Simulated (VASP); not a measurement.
# Nb(111): what the settings do to the work function, part 5 of 5

Wanted: the error that each setting leaves in the work function or ionisation potential of Nb(111).

VASP 6.6.1, plane waves and PAW; the level of theory is named at each step.

So far, highest filled level below the vacuum (eV): step 2 (the base run, PBE) 3.37; step 12 (a lower cutoff, ENCUT 280, PBE) 3.37; step 13 (another smearing width, SIGMA 0.02, PBE) 3.37; step 14 (another smearing width, SIGMA 0.4, PBE) 3.41; step 16 (another level, functional LDA, disp none) 3.65.

## (17) Another level, functional PBEsol, disp none

This step: PBEsol; plane waves and PAW (Nb_pv) (VASP 6.6.1).

Contents of INCAR:

```
SYSTEM = Nb
PREC = Normal
ENCUT = 350
EDIFF = 1E-06
NELM = 120
ISMEAR = 1
SIGMA = 0.1
LREAL = .FALSE.
ALGO = Normal
GGA = PS
NBANDS = 75
LORBIT = 11
LWAVE = .FALSE.
LCHARG = .FALSE.
KPAR = 4
IDIPOL = 3
LDIPOL = .TRUE.
DIPOL = 0.5 0.5 0.5
LVHAR = .TRUE.
LVACPOTAV = .TRUE.
```

Contents of POSCAR:

```
Nb
1.0
    4.6669047558      0.0000000000      0.0000000000
    2.3334523779      4.0416580756      0.0000000000
    0.0000000000      0.0000000000     27.5262794416
Nb
11
Direct
    0.6666666667      0.6666666667      0.3269602788
    0.0000000000      0.0000000000      0.3615682230
    0.3333333333      0.3333333333      0.3961761673
    0.6666666667      0.6666666667      0.4307841115
    0.0000000000      0.0000000000      0.4653920558
    0.3333333333      0.3333333333      0.5000000000
    0.6666666667      0.6666666667      0.5346079442
    0.0000000000      0.0000000000      0.5692158885
    0.3333333333      0.3333333333      0.6038238327
    0.6666666667      0.6666666667      0.6384317770
    0.0000000000      0.0000000000      0.6730397212
```

Contents of KPOINTS:

```
Automatic mesh
0
Gamma
6 6 1
0 0 0
```

PAW data sets: Nb_pv (PBE family, release 64).

The run is started by

```
mpirun -np 4 vasp_std
```

Log:

```text
[banner, memory and clock lines left out]
running    4 mpi-ranks, on    1 nodes
[...]
[... a notice as in an earlier step ...]

 LDA part: xc-table for (Slater+PW92), standard interpolation
 POSCAR, INCAR and KPOINTS ok, starting setup
[...]
entering main loop
       N       E                     dE             d eps       ncg     rms          rms(c)
DAV:   1     0.118052333735E+04    0.11805E+04   -0.53369E+04  1386   0.111E+03
DAV:   2    -0.264662667750E+02   -0.12070E+04   -0.11676E+04  1137   0.616E+02
DAV:   3    -0.118806628095E+03   -0.92340E+02   -0.87548E+02  1644   0.140E+02
DAV:   4    -0.125942198731E+03   -0.71356E+01   -0.69096E+01  1580   0.401E+01
[...]
DAV:  32    -0.112022413457E+03   -0.56544E-05   -0.31943E-07   796   0.373E-03    0.290E-03
DAV:  33    -0.112022418217E+03   -0.47608E-05   -0.65514E-07   876   0.355E-03    0.332E-03
DAV:  34    -0.112022418398E+03   -0.18095E-06   -0.13436E-07   748   0.272E-03
 [... a notice as in an earlier step ...]

   1 F= -.11202242E+03 E0= -.11202301E+03  d E =0.178924E-02
```

It took 51 s on 4 MPI ranks of Intel Xeon 6975P-C (Granite Rapids), shared host; peak memory 1.2 GiB.

OUTCAR, selected parts (step 17):

```text
  Total      -12.6566769    -12.6566769    -12.4369704      0.0000000      0.0000000      0.0000000
  in kB      -39.0565840    -39.0565840    -38.3786030      0.0000000      0.0000000      0.0000000
  external PRESSURE =     -38.8305903 kB  Pullay stress =       0.0000000 kB

 POSITION                                       TOTAL-FORCE (eV/Angst)
 -----------------------------------------------------------------------------------
      4.66690      2.69444      9.00000         0.000000      0.000000      1.927914
      0.00000      0.00000      9.95263        -0.000000     -0.000000      0.302582
      2.33345      1.34722     10.90526         0.000000     -0.000000     -0.994691
      4.66690      2.69444     11.85788         0.000000      0.000000     -0.519853
      0.00000      0.00000     12.81051        -0.000000     -0.000000     -0.411264
      2.33345      1.34722     13.76314         0.000000      0.000000      0.000000
      4.66690      2.69444     14.71577         0.000000      0.000000      0.411264
      0.00000      0.00000     15.66840         0.000000      0.000000      0.519853
      2.33345      1.34722     16.62102        -0.000000      0.000000      0.994691
      4.66690      2.69444     17.57365         0.000000      0.000000     -0.302582
      0.00000      0.00000     18.52628        -0.000000     -0.000000     -1.927914
 -----------------------------------------------------------------------------------
    total drift:                               -0.000000     -0.000000     -0.000000

  FREE ENERGIE OF THE ION-ELECTRON SYSTEM (eV)
  ---------------------------------------------------
  free  energy   TOTEN  =      -112.0224183984 eV

  energy  without entropy=     -112.0242076432  energy(sigma->0) =     -112.02301481

[... 2 parts as in an earlier step ...]

[... 1 further part left out ...]
[key lines of the parts left out:]
E-fermi :  -0.1928
```

The PAW data sets were made with PBE, which is usual practice but a small mismatch for other functionals.

Against the base run its depth below the vacuum changes by +0.08 eV.

## (18) Another level, functional RPBE, disp none

This step: RPBE; plane waves and PAW (Nb_pv) (VASP 6.6.1).

INCAR, as its differences from that of step 17:

```diff
@@ -9,3 +9,3 @@
 ALGO = Normal
-GGA = PS
+GGA = RP
 NBANDS = 75
```

POSCAR is that of step 17.

KPOINTS is that of step 17.

The run is started by

```
mpirun -np 4 vasp_std
```

Log:

```text
[... set-up lines as in an earlier step ...]
 entering main loop
       N       E                     dE             d eps       ncg     rms          rms(c)
DAV:   1     0.119145989952E+04    0.11915E+04   -0.53402E+04  1378   0.111E+03
DAV:   2    -0.939632977556E+01   -0.12009E+04   -0.11591E+04  1129   0.616E+02
DAV:   3    -0.104610081241E+03   -0.95214E+02   -0.90101E+02  1652   0.139E+02
DAV:   4    -0.111962294110E+03   -0.73522E+01   -0.71085E+01  1556   0.407E+01
[...]
DAV:  36    -0.995516196880E+02    0.33365E-05   -0.60410E-07   804   0.532E-03    0.948E-01
DAV:  37    -0.995515974819E+02    0.22206E-04   -0.12867E-06   900   0.806E-03    0.934E-01
DAV:  38    -0.995515978059E+02   -0.32405E-06   -0.11176E-06   828   0.523E-03
 [... a notice as in an earlier step ...]

   1 F= -.99551598E+02 E0= -.99552697E+02  d E =0.329820E-02
```

Wall time 58 s (4 MPI ranks); peak memory 1.2 GiB; 3.8 min of CPU time.

From OUTCAR (step 18):

```text
  Total       -2.5859467     -2.5859467     -3.3257421      0.0000000     -0.0000000     -0.0000000
  in kB       -7.9798391     -7.9798391    -10.2627355      0.0000000     -0.0000000     -0.0000000
  external PRESSURE =      -8.7408046 kB  Pullay stress =       0.0000000 kB

 POSITION                                       TOTAL-FORCE (eV/Angst)
 -----------------------------------------------------------------------------------
      4.66690      2.69444      9.00000        -0.000000     -0.000000      1.325919
      0.00000      0.00000      9.95263         0.000000      0.000000      0.039879
      2.33345      1.34722     10.90526        -0.000000     -0.000000     -1.127176
      4.66690      2.69444     11.85788        -0.000000     -0.000000     -0.504804
      0.00000      0.00000     12.81051        -0.000000     -0.000000     -0.406492
      2.33345      1.34722     13.76314        -0.000000     -0.000000     -0.000000
      4.66690      2.69444     14.71577         0.000000     -0.000000      0.406492
      0.00000      0.00000     15.66840         0.000000     -0.000000      0.504804
      2.33345      1.34722     16.62102        -0.000000      0.000000      1.127176
      4.66690      2.69444     17.57365        -0.000000     -0.000000     -0.039879
      0.00000      0.00000     18.52628        -0.000000      0.000000     -1.325919
 -----------------------------------------------------------------------------------
    total drift:                               -0.000000     -0.000000     -0.000000

  FREE ENERGIE OF THE ION-ELECTRON SYSTEM (eV)
  ---------------------------------------------------
  free  energy   TOTEN  =       -99.5515978059 eV

  energy  without entropy=      -99.5548960047  energy(sigma->0) =      -99.55269721

[... 2 parts as in an earlier step ...]

[... 1 further part left out ...]
[key lines of the parts left out:]
E-fermi :   0.0282
```

Against the base run its depth below the vacuum changes by -0.15 eV.

## (19) Another level, functional optB88-vdW, disp nonlocal

This step: optB88-vdW; plane waves and PAW (Nb_pv) (VASP 6.6.1).

INCAR, as its differences from that of step 18:

```diff
@@ -9,3 +9,8 @@
 ALGO = Normal
-GGA = RP
+GGA = BO
+AGGAC = 0
+LUSE_VDW = .TRUE.
+PARAM1 = 0.1833333333
+PARAM2 = 0.22
+LASPH = .TRUE.
 NBANDS = 75
```

POSCAR is that of step 18.

KPOINTS is that of step 18.

The run is started by

```
mpirun -np 4 vasp_std
```

Log:

```text
[banner, memory and clock lines left out]
running    4 mpi-ranks, on    1 nodes
[...]
|                                                                             |
|               ----> ADVICE to this user running VASP <----                  |
|                                                                             |
|     You have switched on vdW-DFT.                                           |
|     This routine was written and supplied by Jiri Klimes. We recommend      |
|     that you carefully read and cite the following publications:            |
|       J. Klimes, D.R. Bowler, A. Michelides                                 |
|          J. Phys.: Cond Matt. 22 022201 (2010)                              |
|       J. Klimes, D.R. Bowler, A. Michelides                                 |
|          Phys. Rev. B. 83, 195131 (2011)                                    |
|     and references therein.                                                 |
|                                                                             |

 [... a notice as in an earlier step ...]

 LDA part: xc-table for (Slater+PW92), standard interpolation
 POSCAR, INCAR and KPOINTS ok, starting setup
[...]
entering main loop
       N       E                     dE             d eps       ncg     rms          rms(c)
DAV:   1     0.120440572625E+04    0.12044E+04   -0.53123E+04  1378   0.111E+03
DAV:   2     0.185954645740E+02   -0.11858E+04   -0.11430E+04  1118   0.612E+02
DAV:   3    -0.782824908098E+02   -0.96878E+02   -0.91687E+02  1668   0.138E+02
DAV:   4    -0.859131969928E+02   -0.76307E+01   -0.73762E+01  1532   0.410E+01
[...]
DAV:  68    -0.740060122775E+02    0.72324E-05   -0.21067E-05   974   0.203E-02    0.154E-03
DAV:  69    -0.740060055542E+02    0.67233E-05   -0.21107E-05   974   0.214E-02    0.165E-03
DAV:  70    -0.740060046881E+02    0.86606E-06   -0.48192E-06   942   0.137E-02
 [... a notice as in an earlier step ...]

   1 F= -.74006005E+02 E0= -.74007666E+02  d E =0.498424E-02
```

Wall time 7.8 min (4 MPI ranks); peak memory 2.8 GiB.

Parts of OUTCAR (step 19):

```text
  Total       -6.5058295     -6.5058295     -6.7663750      0.0000000     -0.0000000      0.0000000
  in kB      -20.0760024    -20.0760024    -20.8800061      0.0000000     -0.0000000      0.0000000
  external PRESSURE =     -20.3440036 kB  Pullay stress =       0.0000000 kB

 POSITION                                       TOTAL-FORCE (eV/Angst)
 -----------------------------------------------------------------------------------
      4.66690      2.69444      9.00000        -0.000000      0.000000      1.557480
      0.00000      0.00000      9.95263        -0.000000      0.000000      0.038532
      2.33345      1.34722     10.90526         0.000000     -0.000000     -1.027882
      4.66690      2.69444     11.85788         0.000000      0.000000     -0.488723
      0.00000      0.00000     12.81051         0.000000      0.000000     -0.385622
      2.33345      1.34722     13.76314         0.000000      0.000000     -0.000000
      4.66690      2.69444     14.71577        -0.000000     -0.000000      0.385622
      0.00000      0.00000     15.66840         0.000000     -0.000000      0.488723
      2.33345      1.34722     16.62102        -0.000000      0.000000      1.027882
      4.66690      2.69444     17.57365         0.000000      0.000000     -0.038532
      0.00000      0.00000     18.52628         0.000000     -0.000000     -1.557480
 -----------------------------------------------------------------------------------
    total drift:                               -0.000001     -0.000001      0.000002

  FREE ENERGIE OF THE ION-ELECTRON SYSTEM (eV)
  ---------------------------------------------------
  free  energy   TOTEN  =       -74.0060046881 eV

  energy  without entropy=      -74.0109889234  energy(sigma->0) =      -74.00766610

[... 2 parts as in an earlier step ...]

[... 1 further part left out ...]
[key lines of the parts left out:]
E-fermi :  -0.2782
```

Against the base run its depth below the vacuum changes by +0.28 eV.

## (20) Another level, functional r2SCAN, disp none

This step: r2SCAN; plane waves and PAW (Nb_pv) (VASP 6.6.1).

INCAR, as its differences from that of step 19:

```diff
@@ -9,7 +9,3 @@
 ALGO = Normal
-GGA = BO
-AGGAC = 0
-LUSE_VDW = .TRUE.
-PARAM1 = 0.1833333333
-PARAM2 = 0.22
+METAGGA = R2SCAN
 LASPH = .TRUE.
```

POSCAR is that of step 19.

KPOINTS is that of step 19.

The run is started by

```
mpirun -np 4 vasp_std
```

Log:

```text
[banner, memory and clock lines left out]
running    4 mpi-ranks, on    1 nodes
[...]
[... a notice as in an earlier step ...]

 LDA part: xc-table for (None), standard interpolation
 POSCAR, INCAR and KPOINTS ok, starting setup
[...]
entering main loop
       N       E                     dE             d eps       ncg     rms          rms(c)
DAV:   1     0.103513871147E+04    0.10351E+04   -0.54040E+04  1386   0.112E+03
DAV:   2    -0.207131610498E+03   -0.12423E+04   -0.12029E+04  1153   0.629E+02
DAV:   3    -0.301406538993E+03   -0.94275E+02   -0.89284E+02  1628   0.144E+02
DAV:   4    -0.308539635973E+03   -0.71331E+01   -0.69055E+01  1556   0.403E+01
[...]
DAV:  33    -0.265386812835E+03   -0.36901E-05   -0.46039E-06   988   0.125E-02    0.179E-03
DAV:  34    -0.265386814400E+03   -0.15654E-05   -0.19512E-06   892   0.791E-03    0.386E-03
DAV:  35    -0.265386813429E+03    0.97099E-06   -0.70992E-07   812   0.604E-03
 [... a notice as in an earlier step ...]

   1 F= -.26538681E+03 E0= -.26538712E+03  d E =0.920707E-03
```

The job ended after 2.1 min (4 MPI ranks; peak memory 1.3 GiB).

From OUTCAR (step 20):

```text
  Total       -6.5697643     -6.5697643     -7.0919114     -0.0000000     -0.0000000      0.0000000
  in kB      -20.2732954    -20.2732954    -21.8845620     -0.0000000     -0.0000000      0.0000000
  external PRESSURE =     -20.8103843 kB  Pullay stress =       0.0000000 kB

 POSITION                                       TOTAL-FORCE (eV/Angst)
 -----------------------------------------------------------------------------------
      4.66690      2.69444      9.00000        -0.000000      0.000000      1.620271
      0.00000      0.00000      9.95263        -0.000000     -0.000000      0.103090
      2.33345      1.34722     10.90526        -0.000000     -0.000000     -1.169600
      4.66690      2.69444     11.85788        -0.000000      0.000000     -0.492224
      0.00000      0.00000     12.81051         0.000000     -0.000000     -0.413659
      2.33345      1.34722     13.76314        -0.000000      0.000000      0.000000
      4.66690      2.69444     14.71577        -0.000000      0.000000      0.413659
      0.00000      0.00000     15.66840         0.000000     -0.000000      0.492224
      2.33345      1.34722     16.62102         0.000000      0.000000      1.169600
      4.66690      2.69444     17.57365         0.000000      0.000000     -0.103090
      0.00000      0.00000     18.52628        -0.000000     -0.000000     -1.620271
 -----------------------------------------------------------------------------------
    total drift:                               -0.000000     -0.000000     -0.000000

  FREE ENERGIE OF THE ION-ELECTRON SYSTEM (eV)
  ---------------------------------------------------
  free  energy   TOTEN  =      -265.3868134291 eV

  energy  without entropy=     -265.3877341359  energy(sigma->0) =     -265.38712033

[... 2 parts as in an earlier step ...]

[... 1 further part left out ...]
[key lines of the parts left out:]
E-fermi :  -0.0863
```

Against the base run its depth below the vacuum changes by -0.04 eV.

## (21) Comparing the runs

Times are for 4 MPI ranks of Intel Xeon 6975P-C (Granite Rapids), shared host. The series side by side:

```csv
no.,functional,highest filled level below the vacuum (eV),time,memory (GiB)
1,LDA,3.647,46 s,1.1
2,PBEsol,3.442,51 s,1.2
3,RPBE,3.212,58 s,1.2
4,optB88-vdW,3.648,7.8 min,2.8
5,r2SCAN,3.328,2.1 min,1.3
```

## (22) All runs together

This step: slab, study of settings, base PBE; plane waves and PAW (VASP 6.6.1).

This step runs nothing: it gathers the runs above.

Numbers from this step:

```
highest filled level below the vacuum : 3.366 eV
```

Energies of other functionals are not comparable and are left out. All runs:

```
change from the base run  level below the vacuum (eV)  shift (eV)  energy change (meV/atom)  core seconds
                    base                        3.366           0                         0           232
              mesh 3 x 3                        3.205      -0.161                      -7.5            84
              mesh 3 x 3                        3.205      -0.161                      -7.5            92
              mesh 9 x 9                        3.394       0.028                      -2.4           308
              vacuum 5 A                            -           -                      -7.4          77.6
              vacuum 8 A                            -           -                       0.1           104
             vacuum 24 A                        3.365      -0.001                         0           284
           cutoff 210 eV                        3.352      -0.014                      19.6           108
           cutoff 280 eV                        3.366           0                      11.8           164
        smearing 0.02 eV                        3.368       0.002                      -0.4           228
         smearing 0.4 eV                        3.406        0.04                       0.2           216
                     LDA                        3.647       0.281                         -           184
                  PBEsol                        3.442       0.076                         -           204
                    RPBE                        3.212      -0.154                         -           232
              optB88-vdW                        3.648       0.282                         -          1880
                  r2SCAN                        3.328      -0.038                         -           508
```

## (23) What came out

```
highest filled level below the vacuum : 3.37 eV
```

What this shows: The base run puts the highest filled level 3.37 eV below the vacuum at the upper face. Among the meshes tried the largest shift is -0.16 eV (mesh 3 x 3, at 0.36 times the cost). The vacuum widths shift it by about 0.01 eV or less. Among the lower cutoffs the largest shift is -0.01 eV (cutoff 210 eV, at 0.47 times the cost). Among the smearing widths the largest shift is 0.04 eV (smearing 0.4 eV, at 0.93 times the cost). With vacuum 5 A and vacuum 8 A no flat vacuum forms, so no level is given there, and the line on vacuum widths holds for the others alone. The functionals span 0.44 eV, from RPBE to optB88-vdW. The program warns that it found no field-free region at its default tolerance, also in runs whose level could not be checked against a flat part of the potential; that adds doubt to those levels. The thickness of the slab was not varied, and the small cell can't reconstruct. Costs come from a shared host, and the base run also writes a finer density of states, so small ratios mean little. All runs hold the atoms as cut and share one family of PAW data sets, so relaxation and each functional's own lattice are left out. LASPH is on in the runs with optB88-vdW and r2SCAN and off in those with LDA, PBE, PBEsol and RPBE, so these rows differ in more than the functional.

[Lines on the potential files, build, host, timing and source positions are cut from VASP's logs without a mark.]

[Logs are printed without paths, hosts, clocks, repeated set-up lines and the standing remarks that a program may print on its own settings, such as how far it seeks lower states.]

[Hosts, paths, dates, database ids (printed as entryN), source tags and the programs' standing remarks are cut or masked in the printed files.]

[Runs that stopped without an error message from VASP are left out.]

[In band tables of VASP the shares of atoms and orbitals are scaled to a sum of 1 inside the atoms' spheres.]
